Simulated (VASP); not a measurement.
The cell holds one AgI (zinc blende) (110) slab, with vacuum along c, ions free to move until forces fall under 0.03 eV/Å, no reconstruction beyond this cell, dipole correction on. Ionisation potential and electron affinity count from the cell's own band edges, surface states included.

Here is the system:

```
CELL_PARAMETERS angstrom
      6.62576     0.00000     0.00000
      0.00000     4.68512     0.00000
      0.00000     0.00000    24.66045
ATOMIC_POSITIONS crystal
  Ag 0.93889 0.00000 0.61375
  Ag 0.52968 0.50000 0.55292
  Ag 0.02968 0.00000 0.44708
  Ag 0.43889 0.50000 0.38625
  I  0.27300 0.00000 0.54504
  I  0.75842 0.50000 0.64947
  I  0.25842 0.00000 0.35053
  I  0.77300 0.50000 0.45496
```

Calculation: PBE GGA, VASP's PBE PAW potentials (set 64) (plane waves; VASP 6.6.1). Run with 400 eV cut-off, 3×4×1 Γ-centred mesh, Gaussian smearing of 0.050 eV, potentials Ag I.

Unless said otherwise, spin-orbit coupling is left out, though it shifts the bands of the heavy elements here.

```yaml
surface_energy: 0.08 J/m²
ionisation_potential: 5.57 eV
electron_affinity: 3.75 eV
band gap (on the k-mesh): 1.83 eV
```

The cell is a slab of only four atomic layers with vacuum, built from AgI (zinc blende, whereas wurtzite is the usual form): (110) face. The surface energy is therefore rough, and the gap, ionisation potential and electron affinity include quantum confinement, so they are those of this thin film and not of a thick crystal's surface.
